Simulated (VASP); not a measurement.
Calculation: modified Becke-Johnson potential (mBJ), VASP's LDA PAW potentials (set 64) (plane waves; VASP).

The input files of a VASP run:

### POSCAR
```
SnTe
1
    0.0000000000     3.1173157275     3.1173157275
    3.1173157275     0.0000000000     3.1173157275
    3.1173157275     3.1173157275     0.0000000000
Sn Te
1 1
Direct
  0.0000000000   0.0000000000   0.0000000000
  0.5000000000   0.5000000000   0.5000000000
```

KPOINTS_OPT:
```
k-points along high-symmetry lines
16
Line-mode
Reciprocal
  0.000000   0.000000   0.000000 ! GAMMA
  0.500000   0.000000   0.500000 ! X

  0.500000   0.000000   0.500000 ! X
  0.625000   0.250000   0.625000 ! U

  0.375000   0.375000   0.750000 ! K
  0.000000   0.000000   0.000000 ! GAMMA

  0.000000   0.000000   0.000000 ! GAMMA
  0.500000   0.500000   0.500000 ! L

  0.500000   0.500000   0.500000 ! L
  0.500000   0.250000   0.750000 ! W

  0.500000   0.250000   0.750000 ! W
  0.500000   0.000000   0.500000 ! X
```

**INCAR**
```
ALGO=Normal
EDIFF=1E-6
ENCUT=400
ISIF=0
ISMEAR=0
LASPH=.TRUE.
LCHARG=.FALSE.
LMAXMIX=4
LMIXTAU=.TRUE.
LREAL=.FALSE.
LWAVE=.FALSE.
METAGGA=MBJ
NELM=200
PREC=Accurate
SIGMA=0.05
SYSTEM=SnTe
```

**KPOINTS**
```
Regular mesh
0
gamma
  8 8 8
0 0 0
```

POTCAR, in this order: Sn_d Te (LDA.64 set). Program: vasp_std. Read from the step before: WAVECAR.

Output of the run:

### OUTCAR
```
 ion  position               nearest neighbor table
   1  0.000  0.000  0.000-   2 3.12   2 3.12   2 3.12   2 3.12   2 3.12   2 3.12
   2  0.500  0.500  0.500-   1 3.12   1 3.12   1 3.12   1 3.12   1 3.12   1 3.12
  LATTYP: Found a face centered cubic cell.
 ALAT       =     6.2346314550
 Subroutine PRICEL returns:
 Original cell was already a primitive cell.
 Subroutine GETGRP returns: Found 48 space group operations
The static configuration has the point symmetry O_h .
The dynamic configuration has the point symmetry O_h .
 Subroutine INISYM returns: Found 48 space group operations
 Subroutine IBZKPT returns following result:
 Found     29 irreducible k-points:

 Following reciprocal coordinates:
            Coordinates               Weight
  0.000000  0.000000  0.000000      1.000000
  0.125000  0.000000  0.000000      8.000000
  0.250000  0.000000  0.000000      8.000000
  0.375000  0.000000  0.000000      8.000000
  0.500000  0.000000  0.000000      4.000000
  0.125000  0.125000  0.000000      6.000000
  0.250000  0.125000  0.000000     24.000000
  0.375000  0.125000  0.000000     24.000000
  0.500000  0.125000  0.000000     24.000000
 -0.375000  0.125000  0.000000     24.000000
 -0.250000  0.125000  0.000000     24.000000
 -0.125000  0.125000  0.000000     12.000000
  0.250000  0.250000  0.000000      6.000000
  0.375000  0.250000  0.000000     24.000000
  0.500000  0.250000  0.000000     24.000000
 -0.375000  0.250000  0.000000     24.000000
 -0.250000  0.250000  0.000000     12.000000
  0.375000  0.375000  0.000000      6.000000
  0.500000  0.375000  0.000000     24.000000
 -0.375000  0.375000  0.000000     12.000000
  0.500000  0.500000  0.000000      3.000000
  0.375000  0.250000  0.125000     24.000000
  0.500000  0.250000  0.125000     48.000000
 -0.375000  0.250000  0.125000     24.000000
  0.500000  0.375000  0.125000     24.000000
 -0.375000  0.375000  0.125000     48.000000
 -0.250000  0.375000  0.125000     24.000000
 -0.375000  0.500000  0.125000     12.000000
 -0.250000  0.500000  0.250000      6.000000
   k-points           NKPTS =     29   k-points in BZ     NKDIM =     29   number of bands    NBANDS=     14
   number of dos      NEDOS =    301   number of ions     NIONS =      2
   total plane-waves  NPLWV =  27000
   dimension x,y,z NGX =    30 NGY =   30 NGZ =   30
   dimension x,y,z NGXF=    60 NGYF=   60 NGZF=   60
   ions per type =               1   1
   PREC   = accura    normal or accurate (medium, high low for compatibility)
   ISTART =      1    job   : 0-new  1-cont  2-samecut
   ICHARG =      0    charge: 1-file 2-atom 10-const
   ISPIN  =      1    spin polarized calculation?
   LNONCOLLINEAR =      F non collinear calculations
   LSORBIT =      F    spin-orbit coupling
   INIWAV =      1    electr: 0-lowe 1-rand  2-diag
   ENCUT  =  400.0 eV  29.40 Ry    5.42 a.u.   7.19  7.19  7.19*2*pi/ulx,y,z
   NELM   =    200;   NELMIN=  2; NELMDL=  0     # of ELM steps
   EDIFF  = 0.1E-05   stopping-criterion for ELM
   LREAL  =      F    real-space projection
   NLSPLINE    = F    spline interpolate recip. space projectors
   LMAXMIX     =    4 max onsite mixed and CHGCAR
   VOSKOWN=      0    Vosko Wilk Nusair interpolation
   EDIFFG = 0.1E-04   stopping-criterion for IOM
   NSW    =      0    number of steps for IOM
   NBLOCK =      1;   KBLOCK =      1    inner block; outer block
   IBRION =     -1    ionic relax: 0-MD 1-quasi-New 2-CG
   NFREE  =      0    steps in history (QN), initial steepest desc. (CG)
   ISIF   =      0    stress and relaxation
   ISYM   =      2    0-nonsym 1-usesym 2-fastsym
   TEIN   =    0.0    initial temperature
   TEBEG  =    0.0;   TEEND  =   0.0 temperature during run
   SMASS  =  -3.00    Nose mass-parameter (am)
...
```

**OSZICAR**
```
       N       E                     dE             d eps       ncg     rms          rms(c)
DAV:   1    -0.167766003253E+03   -0.16777E+03   -0.12680E+00  1218   0.149E+01    0.119E+00
DAV:   2    -0.167706459388E+03    0.59544E-01   -0.51317E-01   812   0.590E+00    0.204E+00
DAV:   3    -0.167637758724E+03    0.68701E-01   -0.24902E-02   982   0.162E+00    0.155E+00
DAV:   4    -0.167403077350E+03    0.23468E+00   -0.55732E-02   866   0.290E+00    0.412E-01
DAV:   5    -0.167357060857E+03    0.46016E-01   -0.84112E-03   818   0.869E-01    0.144E-01
DAV:   6    -0.167328442053E+03    0.28619E-01   -0.10852E-02   812   0.634E-01    0.107E-01
DAV:   7    -0.167328487472E+03   -0.45419E-04   -0.20096E-03   812   0.446E-01    0.442E-02
DAV:   8    -0.167328562829E+03   -0.75357E-04   -0.16456E-03   818   0.277E-01    0.335E-02
DAV:   9    -0.167329226534E+03   -0.66370E-03   -0.10165E-03   812   0.238E-01    0.241E-02
DAV:  10    -0.167325483088E+03    0.37434E-02   -0.60530E-05   848   0.797E-02    0.169E-02
DAV:  11    -0.167326321463E+03   -0.83837E-03   -0.38760E-05   842   0.672E-02    0.951E-03
DAV:  12    -0.167327116763E+03   -0.79530E-03   -0.12602E-05   836   0.251E-02    0.121E-02
DAV:  13    -0.167326367998E+03    0.74877E-03   -0.28281E-06   884   0.187E-02    0.432E-03
DAV:  14    -0.167326643272E+03   -0.27527E-03   -0.12232E-06   688   0.821E-03    0.144E-03
DAV:  15    -0.167326459006E+03    0.18427E-03   -0.42691E-07   580   0.554E-03    0.132E-03
DAV:  16    -0.167326602372E+03   -0.14337E-03   -0.42269E-08   424   0.220E-03    0.708E-04
DAV:  17    -0.167326585099E+03    0.17273E-04   -0.14741E-08   442   0.118E-03    0.603E-04
DAV:  18    -0.167326596885E+03   -0.11786E-04   -0.32007E-09   436   0.539E-04    0.464E-04
DAV:  19    -0.167326599977E+03   -0.30921E-05   -0.33065E-09   436   0.413E-04    0.314E-04
DAV:  20    -0.167326607020E+03   -0.70431E-05   -0.10867E-09   436   0.257E-04    0.247E-04
DAV:  21    -0.167326608675E+03   -0.16549E-05   -0.41617E-10   442   0.158E-04    0.124E-04
DAV:  22    -0.167326595726E+03    0.12949E-04   -0.57357E-10   436   0.192E-04    0.467E-05
DAV:  23    -0.167326596541E+03   -0.81519E-06   -0.14062E-10   412   0.118E-04
   1 F= -.16732660E+03 E0= -.16732639E+03  d E =-.408248E-03
       N       E                     dE             ncg
       N       E                     dE             ncg
       N       E                     dE             ncg
       N       E                     dE             ncg
```

File OUTCAR:
```
------------------------ aborting loop because EDIFF is reached ----------------------------------------
  volume of cell :       60.59
      direct lattice vectors                 reciprocal lattice vectors
     0.000000000  3.117315727  3.117315727    -0.160394405  0.160394405  0.160394405
     3.117315727  0.000000000  3.117315727     0.160394405 -0.160394405  0.160394405
     3.117315727  3.117315727  0.000000000     0.160394405  0.160394405 -0.160394405
 POSITION                                       TOTAL-FORCE (eV/Angst)
 -----------------------------------------------------------------------------------
      0.00000      0.00000      0.00000         0.000000      0.000000     -0.000000
      3.11732      3.11732      3.11732        -0.000000     -0.000000      0.000000
 -----------------------------------------------------------------------------------
    total drift:                               -0.000000      0.000000      0.000000
  FREE ENERGIE OF THE ION-ELECTRON SYSTEM (eV)
  ---------------------------------------------------
  free  energy   TOTEN  =      -167.3265965411 eV

  energy  without entropy=     -167.3261882926  energy(sigma->0) =     -167.32639242

     CMBJ =    1.0000

     CMBJA=   -0.0120

     CMBJB=    1.0230

     CMBJE=    0.5000

    CMBJ =    1.1880
```
(Selected blocks of OUTCAR.)

OUTCAR:
```
 val. band max:        7.7178750158   @ k =   0.5000   0.0000   0.0000

 cond. band min:       7.7456868830   @ k =   0.5000   0.0000   0.0000


 Fermi energy:         7.7317748909

 k-point     1 :       0.0000    0.0000    0.0000
  band No.  band energies     occupation
      1     -15.3133      2.00000
      2     -15.3133      2.00000
      3     -15.2736      2.00000
      4     -15.2736      2.00000
      5     -15.2734      2.00000
      6      -5.5959      2.00000
      7       3.1354      2.00000
      8       5.0550      2.00000
      9       5.0550      2.00000
     10       5.0552      2.00000
     11      11.0665      0.00000
     12      11.0665      0.00000
     13      11.0699      0.00000
     14      12.1760      0.00000

 k-point     2 :       0.1250    0.0000    0.0000
  band No.  band energies     occupation
      1     -15.3139      2.00000
      2     -15.3139      2.00000
      3     -15.2733      2.00000
      4     -15.2728      2.00000
      5     -15.2726      2.00000
      6      -5.4607      2.00000
      7       2.2364      2.00000
      8       5.0795      2.00000
      9       5.0796      2.00000
     10       5.7500      2.00000
     11      10.2786      0.00000
     12      10.2816      0.00000
     13      10.4023      0.00000
     14      12.2673      0.00000

 k-point     3 :       0.2500    0.0000    0.0000
  band No.  band energies     occupation
      1     -15.3154      2.00000
      2     -15.3154      2.00000
      3     -15.2727      2.00000
      4     -15.2708      2.00000
      5     -15.2706      2.00000
      6      -5.0798      2.00000
      7       0.8101      2.00000
      8       5.1644      2.00000
      9       5.1646      2.00000
     10       6.6036      2.00000
     11       9.1011      0.00000
     12       9.1042      0.00000
     13       9.3387      0.00000
     14      12.8100      0.00000

 k-point     4 :       0.3750    0.0000    0.0000
  band No.  band energies     occupation
...
```

mBJ is a potential without an energy functional, so only the levels count. Unless said otherwise, spin-orbit coupling is left out, though it shifts the bands of the heavy elements here.

The compound is SnTe in the rock salt structure, which distorts at low temperature. It was relaxed first.
